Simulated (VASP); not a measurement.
All values below come from PBE GGA, VASP's PBE PAW potentials (set 64) (plane waves; VASP).

VASP input:

KPOINTS:
```
Regular mesh
0
gamma
1 1 1
```

POSCAR:
```
Ga35CN36
1.0
  4.8683178927  -8.4321738171   0.0000000000
  4.8683178927   8.4321738171   0.0000000000
  0.0000000000   0.0000000000  10.5562839806
Ga N C
35 36 1
Direct
  0.2222220000   0.1111110000   0.2500000000
  0.1111110000   0.2222220000   0.0000000000
  0.2222220000   0.1111110000   0.7500000000
  0.1175180000   0.2245660000   0.5032000000
  0.2253840000   0.4496890000   0.2535480000
  0.1111110000   0.5555560000   0.0000000000
  0.2241110000   0.4523460000   0.7536580000
  0.1178080000   0.5571940000   0.5003930000
  0.2222220000   0.7777780000   0.2500000000
  0.1111110000   0.8888890000   0.0000000000
  0.2222220000   0.7777780000   0.7500000000
  0.1111110000   0.8888890000   0.5000000000
  0.5555560000   0.1111110000   0.2500000000
  0.4444440000   0.2222220000   0.0000000000
  0.5555560000   0.1111110000   0.7500000000
  0.4421790000   0.2200230000   0.4968720000
  0.5545870000   0.4384080000   0.2463480000
  0.4444440000   0.5555560000   0.0000000000
  0.5506660000   0.4390110000   0.7534650000
  0.5489310000   0.7764520000   0.2536410000
  0.4444440000   0.8888890000   0.0000000000
  0.5511310000   0.7777540000   0.7516880000
  0.4483590000   0.8872880000   0.4962310000
  0.8888890000   0.1111110000   0.2500000000
  0.7777780000   0.2222220000   0.0000000000
  0.8888890000   0.1111110000   0.7500000000
  0.7777780000   0.2222220000   0.5000000000
  0.8888890000   0.4444440000   0.2500000000
  0.7777780000   0.5555560000   0.0000000000
  0.8888890000   0.4444440000   0.7500000000
  0.7825300000   0.5571920000   0.5011580000
  0.8888890000   0.7777780000   0.2500000000
  0.7777780000   0.8888890000   0.0000000000
  0.8888890000   0.7777780000   0.7500000000
  0.7724160000   0.8847980000   0.5036150000
  0.2222220000   0.1111110000   0.4385000000
  0.1111110000   0.2222220000   0.1885000000
  0.2222220000   0.1111110000   0.9385000000
  0.1111110000   0.2222220000   0.6885000000
  0.2174900000   0.4446560000   0.4347650000
  0.1111110000   0.5555560000   0.1885000000
  0.2222220000   0.4444440000   0.9385000000
  0.1111110000   0.5555560000   0.6885000000
  0.2222220000   0.7777780000   0.4385000000
  0.1111110000   0.8888890000   0.1885000000
  0.2222220000   0.7777780000   0.9385000000
  0.1111110000   0.8888890000   0.6885000000
  0.5555560000   0.1111110000   0.4385000000
  0.4444440000   0.2222220000   0.1885000000
  0.5555560000   0.1111110000   0.9385000000
  0.4444440000   0.2222220000   0.6885000000
  0.5564100000   0.4405510000   0.4431410000
  0.4444440000   0.5555560000   0.1885000000
  0.5555560000   0.4444440000   0.9385000000
  0.4491910000   0.5598330000   0.6840960000
  0.5534980000   0.7775950000   0.4405040000
  0.4444440000   0.8888890000   0.1885000000
  0.5555560000   0.7777780000   0.9385000000
  0.4444440000   0.8888890000   0.6885000000
  0.8888890000   0.1111110000   0.4385000000
  0.7777780000   0.2222220000   0.1885000000
  0.8888890000   0.1111110000   0.9385000000
  0.7777780000   0.2222220000   0.6885000000
  0.8888890000   0.4444440000   0.4385000000
  0.7777780000   0.5555560000   0.1885000000
  0.8888890000   0.4444440000   0.9385000000
  0.7777780000   0.5555560000   0.6885000000
  0.8888890000   0.7777780000   0.4385000000
  0.7777780000   0.8888890000   0.1885000000
  0.8888890000   0.7777780000   0.9385000000
  0.7777780000   0.8888890000   0.6885000000
  0.4491410000   0.5550940000   0.4980370000
```

**INCAR**
```
SYSTEM = Ga35CN36
PREC = Normal
ENCUT = 400
EDIFF = 1E-5
NELM = 100
ALGO = Fast
LREAL = Auto
LASPH = .TRUE.
ISMEAR = 0
SIGMA = 0.05
GGA = PE
LMAXMIX = 4
LWAVE = .FALSE.
LCHARG = .FALSE.
NELMIN = 4
ISYM = 0
NELECT = 286.0
IBRION = 2
ISIF = 2
NSW = 60
EDIFFG = -0.03
```

POTCAR, in this order: Ga N C (PBE.64 set). Program: vasp_gam.

What VASP printed:

File OUTCAR:
```
 ion  position               nearest neighbor table
   1  0.222  0.111  0.250-  37 1.98  49 1.98  45 1.98  36 1.99  16 3.20  17 3.21   2 3.24  14 3.24
                            12 3.24  10 3.24   4 3.24   9 3.25  24 3.25  32 3.25  13 3.25   5 3.28
   2  0.111  0.222  0.000-  38 1.98  42 1.98  62 1.98  37 1.99   1 3.24   3 3.24  24 3.24  26 3.24
                             7 3.24  14 3.25  25 3.25  10 3.25  33 3.25  18 3.25   6 3.25   5 3.29
   3  0.222  0.111  0.750-  39 1.98  51 1.98  47 1.98  38 1.99   4 3.19  19 3.20   2 3.24  14 3.24
                            10 3.24  12 3.24  11 3.25  26 3.25  34 3.25  15 3.25  16 3.25   7 3.31
   4  0.118  0.225  0.503-  39 1.96  36 1.96  40 1.99  60 2.05  16 3.18   3 3.19   8 3.24  12 3.24
                            26 3.24   1 3.24   5 3.25   7 3.27  24 3.30  27 3.30  35 3.33
   5  0.225  0.450  0.254-  40 1.91  53 1.97  41 1.98  37 2.04  20 3.17   8 3.17   9 3.21   4 3.25
                            28 3.25  18 3.25   6 3.26  17 3.26   1 3.28  24 3.29   2 3.29
   6  0.111  0.556  0.000-  46 1.98  66 1.98  42 1.98  41 1.99   7 3.18   9 3.24  11 3.24  28 3.24
                            30 3.24  10 3.25  18 3.25  29 3.25  21 3.25  25 3.25   2 3.25   5 3.26
   7  0.224  0.452  0.754-  43 1.95  42 1.95  55 2.04  39 2.06   6 3.18  22 3.18  11 3.18  18 3.20
                             8 3.21  30 3.23   2 3.24  19 3.25   4 3.27  26 3.29   3 3.31
   8  0.118  0.557  0.500-  40 1.92  44 1.97  43 1.99  64 2.04   5 3.17   7 3.21  23 3.22  11 3.23
                             9 3.23   4 3.24  12 3.26  31 3.26  30 3.27  28 3.27  27 3.29
   9  0.222  0.778  0.250-  45 1.98  41 1.98  57 1.98  44 1.99  20 3.19   5 3.21  23 3.22   8 3.23
                            10 3.24  12 3.24  21 3.24   6 3.24   1 3.25  32 3.25  28 3.25  13 3.25
  10  0.111  0.889  0.000-  46 1.98  38 1.98  70 1.98  45 1.99   9 3.24  11 3.24   1 3.24   3 3.24
                            32 3.24  34 3.24   6 3.25  21 3.25  33 3.25   2 3.25  29 3.25  14 3.25
  11  0.222  0.778  0.750-  47 1.98  43 1.98  59 1.98  46 1.99   7 3.18  22 3.20   8 3.23  12 3.24
                            10 3.24  21 3.24   6 3.24   3 3.25  34 3.25  30 3.25  15 3.25  23 3.29
  12  0.111  0.889  0.500-  44 1.98  36 1.98  68 1.98  47 1.99  31 3.21  16 3.22   9 3.24  11 3.24
                             1 3.24   3 3.24  32 3.24  34 3.24   4 3.24   8 3.26  35 3.28  23 3.29
...
```

**OSZICAR**
```
...
RMM:   2    -0.443322371653E+03   -0.39639E-03   -0.47991E-03   360   0.138E-01    0.432E-02
RMM:   3    -0.443322404930E+03   -0.33276E-04   -0.69140E-04   374   0.539E-02    0.335E-02
RMM:   4    -0.443322398856E+03    0.60736E-05   -0.12636E-04   321   0.227E-02    0.237E-02
RMM:   5    -0.443322392701E+03    0.61548E-05   -0.53024E-05   272   0.141E-02
   5 F= -.44332239E+03 E0= -.44329175E+03  d E =-.127194E+01
       N       E                     dE             d eps       ncg     rms          rms(c)
DAV:   1    -0.443680646773E+03   -0.35825E+00   -0.44064E+01   360   0.170E+01    0.165E+00
RMM:   2    -0.443757353663E+03   -0.76707E-01   -0.10797E+00   360   0.239E+00    0.797E-01
RMM:   3    -0.443764273650E+03   -0.69200E-02   -0.17984E-01   404   0.881E-01    0.535E-01
RMM:   4    -0.443760105000E+03    0.41686E-02   -0.30308E-02   364   0.382E-01    0.190E-01
RMM:   5    -0.443759896851E+03    0.20815E-03   -0.75347E-03   392   0.179E-01    0.961E-02
RMM:   6    -0.443759981400E+03   -0.84548E-04   -0.26313E-03   404   0.894E-02    0.571E-02
RMM:   7    -0.443759966426E+03    0.14973E-04   -0.49390E-04   369   0.463E-02    0.248E-02
RMM:   8    -0.443759985235E+03   -0.18809E-04   -0.17648E-04   400   0.246E-02    0.165E-02
RMM:   9    -0.443759982170E+03    0.30648E-05   -0.36332E-05   257   0.118E-02
   6 F= -.44375998E+03 E0= -.44372687E+03  d E =-.437589E+00
       N       E                     dE             d eps       ncg     rms          rms(c)
DAV:   1    -0.443764646761E+03   -0.46615E-02   -0.61623E-01   424   0.202E+00    0.189E-01
RMM:   2    -0.443765681243E+03   -0.10345E-02   -0.15625E-02   360   0.288E-01    0.990E-02
RMM:   3    -0.443765755115E+03   -0.73872E-04   -0.25665E-03   404   0.105E-01    0.654E-02
RMM:   4    -0.443765685925E+03    0.69190E-04   -0.53158E-04   363   0.493E-02    0.224E-02
RMM:   5    -0.443765681870E+03    0.40551E-05   -0.12278E-04   359   0.222E-02    0.141E-02
RMM:   6    -0.443765680470E+03    0.13999E-05   -0.45560E-05   276   0.114E-02
   7 F= -.44376568E+03 E0= -.44373242E+03  d E =-.443288E+00
       N       E                     dE             d eps       ncg     rms          rms(c)
DAV:   1    -0.443811617190E+03   -0.45935E-01   -0.19617E+01   368   0.114E+01    0.837E-01
RMM:   2    -0.443841801820E+03   -0.30185E-01   -0.35878E-01   360   0.131E+00    0.347E-01
RMM:   3    -0.443844843864E+03   -0.30420E-02   -0.54461E-02   388   0.493E-01    0.256E-01
RMM:   4    -0.443843760613E+03    0.10833E-02   -0.83592E-03   364   0.209E-01    0.995E-02
RMM:   5    -0.443843825312E+03   -0.64699E-04   -0.23510E-03   399   0.102E-01    0.425E-02
RMM:   6    -0.443843851095E+03   -0.25784E-04   -0.44993E-04   391   0.445E-02    0.239E-02
RMM:   7    -0.443843857609E+03   -0.65131E-05   -0.94915E-05   345   0.204E-02
   8 F= -.44384386E+03 E0= -.44381149E+03  d E =-.781771E-01
       N       E                     dE             d eps       ncg     rms          rms(c)
DAV:   1    -0.443845607864E+03   -0.17568E-02   -0.15255E+00   408   0.317E+00    0.232E-01
RMM:   2    -0.443847957314E+03   -0.23495E-02   -0.27960E-02   360   0.366E-01    0.968E-02
RMM:   3    -0.443848200194E+03   -0.24288E-03   -0.43071E-03   389   0.139E-01    0.710E-02
RMM:   4    -0.443848118026E+03    0.82168E-04   -0.65467E-04   364   0.586E-02    0.277E-02
RMM:   5    -0.443848123530E+03   -0.55037E-05   -0.18706E-04   393   0.290E-02    0.116E-02
RMM:   6    -0.443848125227E+03   -0.16970E-05   -0.32483E-05   241   0.126E-02
   9 F= -.44384813E+03 E0= -.44381602E+03  d E =-.824448E-01
       N       E                     dE             d eps       ncg     rms          rms(c)
DAV:   1    -0.443860160676E+03   -0.12037E-01   -0.62301E+00   368   0.638E+00    0.493E-01
RMM:   2    -0.443871132672E+03   -0.10972E-01   -0.13096E-01   360   0.807E-01    0.225E-01
RMM:   3    -0.443872558641E+03   -0.14260E-02   -0.22294E-02   404   0.312E-01    0.158E-01
RMM:   4    -0.443872249168E+03    0.30947E-03   -0.31898E-03   368   0.127E-01    0.668E-02
RMM:   5    -0.443872243818E+03    0.53493E-05   -0.86710E-04   389   0.630E-02    0.318E-02
RMM:   6    -0.443872246923E+03   -0.31043E-05   -0.24916E-04   401   0.307E-02    0.161E-02
RMM:   7    -0.443872249403E+03   -0.24807E-05   -0.40841E-05   261   0.137E-02
  10 F= -.44387225E+03 E0= -.44384090E+03  d E =-.241242E-01
       N       E                     dE             d eps       ncg     rms          rms(c)
DAV:   1    -0.443872437941E+03   -0.19102E-03   -0.15075E-01   432   0.990E-01    0.764E-02
RMM:   2    -0.443872706276E+03   -0.26833E-03   -0.32161E-03   360   0.126E-01    0.348E-02
RMM:   3    -0.443872744181E+03   -0.37906E-04   -0.56717E-04   407   0.494E-02    0.247E-02
RMM:   4    -0.443872736979E+03    0.72026E-05   -0.78028E-05   342   0.199E-02
  11 F= -.44387274E+03 E0= -.44384149E+03  d E =-.246118E-01
       N       E                     dE             d eps       ncg     rms          rms(c)
DAV:   1    -0.443876054679E+03   -0.33105E-02   -0.17395E+00   376   0.341E+00    0.244E-01
RMM:   2    -0.443878768627E+03   -0.27139E-02   -0.32254E-02   360   0.401E-01    0.106E-01
RMM:   3    -0.443879134345E+03   -0.36572E-03   -0.54444E-03   396   0.156E-01    0.742E-02
RMM:   4    -0.443879063928E+03    0.70416E-04   -0.78201E-04   366   0.641E-02    0.253E-02
RMM:   5    -0.443879077335E+03   -0.13407E-04   -0.22549E-04   404   0.313E-02    0.103E-02
RMM:   6    -0.443879079820E+03   -0.24846E-05   -0.35129E-05   253   0.132E-02
  12 F= -.44387908E+03 E0= -.44384785E+03  d E =-.634284E-02
       N       E                     dE             d eps       ncg     rms          rms(c)
DAV:   1    -0.443879151404E+03   -0.74069E-04   -0.48685E-02   424   0.570E-01    0.410E-02
RMM:   2    -0.443879230005E+03   -0.78601E-04   -0.91722E-04   360   0.677E-02    0.179E-02
RMM:   3    -0.443879241905E+03   -0.11900E-04   -0.16385E-04   367   0.268E-02    0.126E-02
RMM:   4    -0.443879240245E+03    0.16604E-05   -0.22267E-05   225   0.110E-02
  13 F= -.44387924E+03 E0= -.44384801E+03  d E =-.650327E-02
       N       E                     dE             d eps       ncg     rms          rms(c)
DAV:   1    -0.443880929870E+03   -0.16880E-02   -0.47308E-01   376   0.178E+00    0.129E-01
RMM:   2    -0.443881644214E+03   -0.71434E-03   -0.86623E-03   361   0.212E-01    0.601E-02
RMM:   3    -0.443881735326E+03   -0.91111E-04   -0.14771E-03   398   0.807E-02    0.418E-02
RMM:   4    -0.443881707977E+03    0.27349E-04   -0.21710E-04   362   0.340E-02    0.150E-02
RMM:   5    -0.443881709775E+03   -0.17982E-05   -0.55090E-05   298   0.161E-02
  14 F= -.44388171E+03 E0= -.44385040E+03  d E =-.246953E-02
       N       E                     dE             d eps       ncg     rms          rms(c)
DAV:   1    -0.443881797852E+03   -0.89875E-04   -0.52761E-02   400   0.594E-01    0.442E-02
RMM:   2    -0.443881884542E+03   -0.86690E-04   -0.10179E-03   361   0.729E-02    0.212E-02
RMM:   3    -0.443881897038E+03   -0.12496E-04   -0.18120E-04   377   0.280E-02    0.151E-02
RMM:   4    -0.443881894426E+03    0.26111E-05   -0.27907E-05   232   0.122E-02
  15 F= -.44388189E+03 E0= -.44385056E+03  d E =-.265418E-02
       N       E                     dE             d eps       ncg     rms          rms(c)
DAV:   1    -0.443882257664E+03   -0.36063E-03   -0.36087E-01   368   0.155E+00    0.109E-01
RMM:   2    -0.443882792654E+03   -0.53499E-03   -0.64074E-03   361   0.179E-01    0.491E-02
RMM:   3    -0.443882862287E+03   -0.69632E-04   -0.10910E-03   399   0.682E-02    0.347E-02
RMM:   4    -0.443882841496E+03    0.20790E-04   -0.14682E-04   362   0.281E-02    0.120E-02
RMM:   5    -0.443882842399E+03   -0.90299E-06   -0.36197E-05   253   0.134E-02
  16 F= -.44388284E+03 E0= -.44385166E+03  d E =-.947973E-03
```

File OUTCAR:
```
------------------------ aborting loop because EDIFF is reached ----------------------------------------
  FORCE on cell =-STRESS in cart. coord.  units (eV):
  Direction    XX          YY          ZZ          XY          YZ          ZX
  --------------------------------------------------------------------------------------
  Total      -54.3762886    -53.9290088    -59.9858300     -0.0404969      0.0068648     -0.0190426
  in kB     -100.5218805    -99.6950235   -110.8918719     -0.0748640      0.0126905     -0.0352027
  external PRESSURE =    -103.7029253 kB  Pullay stress =       0.0000000 kB
  volume of cell :      866.68
      direct lattice vectors                 reciprocal lattice vectors
     4.868317893 -8.432173817  0.000000000     0.102704879 -0.059296690  0.000000000
     4.868317893  8.432173817  0.000000000     0.102704879  0.059296690  0.000000000
     0.000000000  0.000000000 10.556283981     0.000000000  0.000000000  0.094730305
  FREE ENERGIE OF THE ION-ELECTRON SYSTEM (eV)
  ---------------------------------------------------
  free  energy   TOTEN  =      -443.8828423992 eV

  energy  without entropy=     -443.8204853470  energy(sigma->0) =     -443.85166387

 reached required accuracy - stopping structural energy minimisation
```
(Selected blocks of OUTCAR.)

CONTCAR:
```
Ga35CN36
   1.00000000000000
     4.8683178927000004   -8.4321738171000007    0.0000000000000000
     4.8683178927000004    8.4321738171000007    0.0000000000000000
     0.0000000000000000    0.0000000000000000   10.5562839805999999
  Ga              N               C
    35    36     1
Direct
     0.2223298200385340    0.1113511345806554    0.2498901912593038
     0.1127099637374768    0.2251970913340141    0.0005766941367426
     0.2220779602449136    0.1108374410014702    0.7519516697599378
     0.1181398651117590    0.2248643811655462    0.5017042854288758
     0.2307989320074837    0.4487003230455286    0.2557479735737399
     0.1128737810326542    0.5543849542413708    0.0004873699809047
     0.2243679675601796    0.4456281914898719    0.7403051496580545
     0.1183403822919197    0.5598778212713194    0.5016472737145523
     0.2223317012116433    0.7776547727528181    0.2499099974733359
     0.1111409365523029    0.8889251656343056    0.0012108390866251
     0.2221424135549449    0.7782422415505356    0.7519034192540363
     0.1113256140251723    0.8888908335618771    0.5012238321913662
     0.5557107927252584    0.1110774173248367    0.2512450015844744
     0.4457211483474087    0.2249758820255491    0.0006424130754639
     0.5558457494612596    0.1111539482835983    0.7509898538798181
     0.4403357434395789    0.2248307831713980    0.5017465522975236
     0.5510672939982353    0.4485251089045393    0.2558207717883859
     0.4445831115164075    0.5554547027022978    0.9966057652639967
     0.5549122449881743    0.4453349570414979    0.7404482059893823
     0.5510511541883280    0.7688014797742948    0.2559002835240804
     0.4457033031762880    0.8871432121053581    0.0007486931698965
     0.5548399070222958    0.7760641379540109    0.7404271661247853
     0.4404714275203943    0.8819684778348230    0.5017326204271879
     0.8887644832614633    0.1111145627982105    0.2511860661407271
     0.7778236735301095    0.2221745774666096    0.0011023517154086
     0.8890084409245632    0.1112529418018447    0.7509384462549437
     0.7779665417866227    0.2221140539730968    0.5016003025840294
     0.8887612714996256    0.4441239298055216    0.2510933507967759
     0.7747623778935564    0.5540548226515353    0.0006294853540984
     0.8891443626913723    0.4444301255484179    0.7509342209951168
     0.7752747504685846    0.5596601701478010    0.5017150656872950
     0.8884662600116223    0.7774012285078605    0.2498689407563097
     0.7747318258823468    0.8872403078110110    0.0007800897679492
     0.8893707229961075    0.7780828005624707    0.7521058221398959
     0.7753405138687313    0.8819841722872274    0.5015836202394941
     0.2217485649343491    0.1099113309162305    0.4374416636521282
     0.1129773529971855    0.2262307794334359    0.1910930856269210
     0.2225511069586870    0.1118395215203183    0.9400052808755632
     0.1111680111002935    0.2215931514905874    0.6881039773170534
     0.2661754255991715    0.4662890787685710    0.4511743775105223
     0.1130609578118968    0.5534877541462114    0.1910793916457308
     0.2246215614084094    0.4457590228796355    0.9303263772706002
     0.1112692159280670    0.5565577949705277    0.6880325394175575
     0.2218781274488547    0.7784372598084570    0.4373998032926714
     0.1110356317158157    0.8888228066733332    0.1885506823932631
     0.2226172865136839    0.7775520548449529    0.9399816918478279
     0.1111453346132857    0.8890398753174102    0.6894570898545341
     0.5545553720173340    0.1104339178683504    0.4396487927825706
     0.4465508116061898    0.2261150587652484    0.1912672612369345
     0.5547517525544541    0.1105613873419076    0.9396069859547707
     0.4437846836998661    0.2212512413381188    0.6880936556325877
     0.5339511710055203    0.4660948473551114    0.4511965340505262
     0.4443463684175167    0.5552946289124019    0.1824934641411615
     0.5544876751279015    0.4453712566173776    0.9303936208222311
     0.4447338439135348    0.5555975877728437    0.6492236856198729
     0.5339146726009953    0.7340855670152356    0.4511649186010035
     0.4465096539410090    0.8867807365307050    0.1912406062932211
     0.5544398030124625    0.7755608836507302    0.9305801448614230
     0.4437763286006074    0.8890022249454499    0.6880851321535230
     0.8896178974327227    0.1105356821359308    0.4395863501989312
     0.7777241663831624    0.2220524463855066    0.1887865965636217
     0.8892920819455647    0.1106945410553981    0.9395804529827992
     0.7779757906605866    0.2223053275742229    0.6894726475851185
     0.8897380899810050    0.4454878167378954    0.4395720553992113
     0.7735425714608509    0.5531687417533714    0.1912166172972214
     0.8893580719275844    0.4451848877415038    0.9395943187222388
     0.7788927729354418    0.5563667338183559    0.6881052125934086
     0.8902359417272264    0.7782572295677148    0.4374066960363195
     0.7735324516401789    0.8867229691642398    0.1912767324675561
     0.8881596485663402    0.7774018614243181    0.9402076567848875
     0.7788120861238506    0.8891201799565618    0.6880940122648826
     0.4446252771210555    0.5555196616887148    0.5014161031750127
```

At this cut-off the stress carries a Pulay error, which pulls relaxed volumes low. The cell is charged, with a uniform compensating background, so the printed pressure depends on the zero chosen for the potential and isn't a physical pressure of the crystal. The cell was held fixed and only the atoms moved. The supercell is sampled at Γ alone, which is coarse: total energies, pressure and levels can be off, energies of defects by several tenths of an eV.

The cell is a supercell with a defect, built from GaN (wurtzite): C_Ga, charge +3. Carbon has one valence electron more than gallium, so the defect itself gives up only one electron. The other two are missing from the top of the valence band, where three levels are left partly filled: this is C_Ga at +1 with two band holes, not a true +3 state of the defect. The run is not spin-polarised, so no state with unpaired spins was tried.
